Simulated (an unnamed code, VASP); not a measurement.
# Cross-check of BH3 between VASP and the unnamed code, part 2 of 2

Aim: how closely do two programs agree when they are given the same cell, functional and k mesh? The cell is generated by rule, not measured, and may not be a known phase. Of the first pair: The cell is taken from a series of runs on this material, whose earlier steps may have relaxed, scaled, displaced or heated it; both programs get it as it stands.

VASP 6.6.1 and the unnamed code.

So far: The starting structure; VASP: relaxation of cell and atoms, LDA, pair 1; the unnamed code: relaxation of cell and atoms, LDA, pair 1; Side by side; VASP: relaxation of cell and atoms, LDA, pair 2.

**6. The unnamed code: relaxation of cell and atoms, LDA, pair 2**

Level of this step: the unnamed code beside VASP: Kohn-Sham DFT, plane waves, LDA (unnamed code).

Its own start cell and the same functional (in two slightly different forms), mesh and smearing now go to the unnamed code, which takes its cutoff from its data sets.

The two relaxations start from unlike cells of this crystal, so only their ends are compared.

Input file input.yaml:

```yaml
crystal:
  lattice:
    - [3.298, 0.0, 0.0]
    - [0.0, 3.298, 0.0]
    - [0.0, 0.0, 3.298]
  atoms:
    - { symbol: B, position: [0.0, 0.0, 0.0] }
    - { symbol: H, position: [0.5, 0.0, 0.0] }
    - { symbol: H, position: [0.0, 0.5, 0.0] }
    - { symbol: H, position: [0.0, 0.0, 0.5] }
kpoints:
  mp_grid: { grid: [6, 6, 6] }
hamiltonian:
  xc: lda
  pseudopotentials: { kind: nc, accuracy: standard }
scf:
  occupations: { method: gaussian, width: 0.1 }
output:
  forces: true
  stress: true
  eigenvalues: true
relax:
  adjacent_minimum: "off"
  f_tol: 0.05
  max_steps: 80
  cell: { stress_tol: 0.5 }
```

Command:

```console
$ dft run input.yaml --threads 4 --pin off --max-ram 8192MiB --backend cpu --events-out ev --progress --plain --runs-dir out
```

Numbers of over 12 decimals in the logs are rounded to 6 here.

Output:

```text
[...]
Crystal: 4 atoms, lattice volume = 35.872 Å³
Basis set: ecut = 1034.032677 eV, 2721 PW (Γ)
Bands: 7, of which v1, the nominal top of the filled ones, is band 3 counted from 1 (2 counted from 0)
Symmetry: 48 space group operations
[...]
k-points: 20 of 216
[...]
--- Band table (eV; the first three rows and the last of 20) ---
[...]
--- Relaxed structure (5 steps of the walk, 5 accepted, 1 SCFs on fresh bases) ---
[...]
cell:  # Å, volume = 21.5179 Å³
    - [2.781419, 0, 0]
    - [0, 2.781419, 0]
    - [0, 0, 2.781419]
  atoms:
    - { symbol: B, position: [0, 0, 0] }
    - { symbol: H, position: [0.5, 0, 0] }
    - { symbol: H, position: [0, 0.5, 0] }
    - { symbol: H, position: [0, 0, 0.500000] }
[key lines of the parts left out:]
SCF converged after 3 iterations
Free energy (F): -125.782424 eV
Fermi energy:    2.990850 eV
P = ⅓ Tr σ = -0.1070 GPa (-1.070 kbar)
```

Elapsed: 2.6 s, on 4 threads of Intel Xeon at 2.70GHz, shared host; peak memory 0.33 GiB.

**7. Comparison**

Compared:

```tsv
quantity	unnamed code	VASP	difference
volume (Å³)	21.52	21.48	+0.16 %
edge a after relaxation, in the typed setting (Å)	2.781	2.780	+0.05 %
```

**8. VASP: zone-centre phonons, LDA**

Second derivatives magnify differences that forces hide, and they need a tight electronic threshold.

Input file INCAR:

```
SYSTEM = BH3
PREC = Accurate
ENCUT = 500
EDIFF = 1E-08
NELM = 120
ISMEAR = -1
SIGMA = 0.27211
LREAL = .FALSE.
ALGO = Normal
GGA = CA
NBANDS = 9
LORBIT = 11
LWAVE = .FALSE.
LCHARG = .FALSE.
ISIF = 2
IBRION = 8
LASPH = .TRUE.
GGA_COMPAT = .FALSE.
KPAR = 2
```

Input file POSCAR:

```
BH3
1.0
    2.7886965268      0.0000000000      0.0000000000
    0.0000000000      2.7886965268      0.0000000000
    0.0000000000      0.0000000000      2.7886965268
B H
1 3
Direct
    0.0000000000      0.0000000000      0.0000000000
    0.5000000000      0.0000000000      0.0000000000
    0.0000000000      0.5000000000      0.0000000000
    0.0000000000      0.0000000000      0.5000000000
```

Input file KPOINTS:

```
Automatic mesh
0
Gamma
12 12 12
0 0 0
```

PAW data sets: B and H (LDA family, release 64).

Command:

```console
$ mpirun -np 2 vasp_std
```

Output:

```text
[... set-up lines as in an earlier step ...]
 entering main loop
       N       E                     dE             d eps       ncg     rms          rms(c)
DAV:   1    -0.655202206067E+01   -0.65520E+01   -0.29145E+03  1528   0.569E+02
DAV:   2    -0.166424376659E+02   -0.10090E+02   -0.97380E+01  2044   0.763E+01
DAV:   3    -0.168081066525E+02   -0.16567E+00   -0.16536E+00  1826   0.900E+00
DAV:   4    -0.168083428589E+02   -0.23621E-03   -0.23620E-03  2190   0.333E-01
[...]
DAV:  11    -0.163410285059E+02   -0.32696E-06   -0.11469E-06  1733   0.888E-03    0.161E-03
DAV:  12    -0.163410285276E+02   -0.21626E-07   -0.48571E-08  1800   0.151E-03    0.288E-04
DAV:  13    -0.163410285267E+02    0.84380E-09   -0.18818E-09  1038   0.326E-04
   1 F= -.16341029E+02 E0= -.16298206E+02  d E =-.856451E-01
 Linear response reoptimize wavefunctions to high precision
DAV:   1    -0.163410285268E+02   -0.76909E-10   -0.12590E-10  1276   0.840E-05
 Linear response DOF=           3
 Linear response progress:
  Degree of freedom:   1/  3
[...]
RMM:  10    -0.202574551179E-01    0.38212E-08   -0.21627E-11  5013   0.127E-05    0.626E-07
 first order change of Fermi-energy  -0.26287E-03
 force on displaced ion       2 direction 1 :  -7.619   0.000  -0.000
 Linear response progress:
  Degree of freedom:   3/  3
       N       E                     dE             d eps       ncg     rms          rms(c)
RMM:   1    -0.149569717662E-01   -0.14957E-01   -0.10651E-03 12575   0.644E-01
RMM:   2    -0.148487634946E-01    0.10821E-03   -0.17399E-04  9764   0.915E-02    0.816E-02
RMM:   3    -0.151170912936E-01   -0.26833E-03   -0.14635E-05  9888   0.220E-02    0.481E-02
RMM:   4    -0.156417076672E-01   -0.52462E-03   -0.22772E-05  9590   0.270E-02    0.371E-03
RMM:   5    -0.156661117836E-01   -0.24404E-04   -0.46607E-07 10374   0.443E-03    0.242E-04
RMM:   6    -0.156660731589E-01    0.38625E-07   -0.23859E-09 10620   0.276E-04    0.147E-04
RMM:   7    -0.156661390655E-01   -0.65907E-07   -0.84432E-10 10150   0.122E-04    0.894E-06
RMM:   8    -0.156661555287E-01   -0.16463E-07   -0.12847E-09 10849   0.444E-05    0.398E-06
RMM:   9    -0.156661489899E-01    0.65387E-08   -0.13068E-09 10084   0.391E-05    0.176E-07
 first order change of Fermi-energy  -0.35832E-03
 force on displaced ion       2 direction 2 :   0.000  -1.845   0.000
 Linear response finished
```

Parts of OUTCAR (step 8):

```text
  Total       -0.0484922     -0.0484922     -0.0484922      0.0000000      0.0000000      0.0000000
  in kB       -3.5824381     -3.5824381     -3.5824381      0.0000000      0.0000000      0.0000000
  external PRESSURE =      -3.5824381 kB  Pullay stress =       0.0000000 kB

 POSITION                                       TOTAL-FORCE (eV/Angst)
 -----------------------------------------------------------------------------------
      0.00000      0.00000      0.00000         0.000000      0.000000      0.000000
      1.39435      0.00000      0.00000         0.000000      0.000000      0.000000
      0.00000      1.39435      0.00000         0.000000      0.000000      0.000000
      0.00000      0.00000      1.39435         0.000000      0.000000      0.000000
 -----------------------------------------------------------------------------------
    total drift:                               -0.000000      0.000000     -0.000000

[... 1 part as in an earlier step ...]

[... 1 further part left out ...]
```

**9. The unnamed code: zone-centre phonons, LDA**

The same cell, functional (in two slightly different forms), mesh and smearing now go to the unnamed code, which takes its cutoff from its data sets.

The cell is taken from a series of runs on this material, whose earlier steps may have relaxed, scaled, displaced or heated it; both programs get it as it stands.

Input file input.yaml:

```yaml
crystal:
  lattice:
    - [2.7886965268, 0.0, 0.0]
    - [0.0, 2.7886965268, 0.0]
    - [0.0, 0.0, 2.7886965268]
  atoms:
    - { symbol: B, position: [0.0, 0.0, 0.0] }
    - { symbol: H, position: [0.5, 0.0, 0.0] }
    - { symbol: H, position: [0.0, 0.5, 0.0] }
    - { symbol: H, position: [0.0, 0.0, 0.5] }
kpoints:
  mp_grid: { grid: [12, 12, 12] }
hamiltonian:
  xc: lda
  pseudopotentials: { kind: nc, accuracy: standard }
scf:
  occupations: { method: fermi_dirac, width: 0.27211 }
output:
  eigenvalues: true
phonons:
  method: dfpt
```

Command:

```console
$ dft run input.yaml --threads 4 --pin off --max-ram 8192MiB --backend cpu --events-out ev --progress --plain --runs-dir out
```

Output:

```text
zone centre: on kpoints.mp_grid the ground state, and the responses unless they are solved on pairs of k-points, stand on 343 of the mesh's 1728 k-points, reduced under 8 symmetry operations, with k and −k counted as one. Each operation leaves every solved displacement unchanged or reverses it
[...]
Crystal: 4 atoms, lattice volume = 21.687 Å³
[...]
k mesh reduced under 8 symmetry operations, with k and −k counted as one. Each operation leaves every solved displacement unchanged or reverses it
  ASR residual: 2.516e-4 → 0.000e0 eV/Å²; symmetrization residual: 4.026e-7 eV/Å²
  ASR residual per site (eV/Å²): 2.52e-4 8.08e-5 8.08e-5 8.08e-5
  Γ frequencies (cm⁻¹): 0.00 0.00 0.00 402.86 402.86 402.86 613.31 613.31 613.31 1595.67 1595.67 1595.67
  non-analytic LO–TO correction: not included (Born effective charges unavailable; polar crystals: no LO–TO splitting at Γ)
[key lines of the parts left out:]
SCF converged after 7 iterations
Free energy (F): -125.739193 eV
Fermi energy:    3.284617 eV
```

Run time: 10 s. Hardware: 4 threads of Intel Xeon at 2.70GHz, shared host; peak memory 0.74 GiB.

**10. Comparison**

The two programs side by side:

```tsv
quantity	unnamed code	VASP	difference
optical mode 1 to 3 (cm⁻¹)	402.9	405.4	-0.63 %
optical mode 4 to 6 (cm⁻¹)	613.3	613.9	-0.10 %
optical mode 7 to 9 (cm⁻¹)	1595.7	1607.6	-0.74 %
```

Modes are paired by rising frequency, not by their patterns, so a pair may set unlike modes beside each other; they are those without the splitting of longitudinal modes.

**11. Outcome**

- difference in volume (relaxation of cell and atoms, LDA, pair 1): 0.083 %
- difference in volume (relaxation of cell and atoms, LDA, pair 2): 0.16 %
- r.m.s. difference of the optical zone-centre modes, each program's sorted by frequency (zone-centre phonons, LDA): 7.1 cm⁻¹
- difference in optical mode 7 to 9 (zone-centre phonons, LDA): -0.7 %

**Reading.** The difference in volume is 0.16 % (relaxation of cell and atoms, LDA, pair 2), within the 1.2 % picked in this series as the mark of a large difference, as far as the stopping tolerances let one tell. Among the rows given in per cent, the largest difference of the zone-centre phonons, LDA pair is in optical mode 7 to 9, -0.7 %. Such differences can come from data sets, numerical settings and the points named under the comparisons, not from the functional's error against experiment.

[Lines on the potential files, build, host, timing and source positions are cut from VASP's logs without a mark.]

[Logs are printed without paths, hosts, clocks, repeated set-up lines and the standing remarks that a program may print on its own settings, such as how far it seeks lower states.]

[Hosts, paths, dates, database ids (printed as entryN), source tags and the programs' standing remarks are cut or masked in the printed files.]

[VASP runs that did not converge can be left out without a line of their own.]
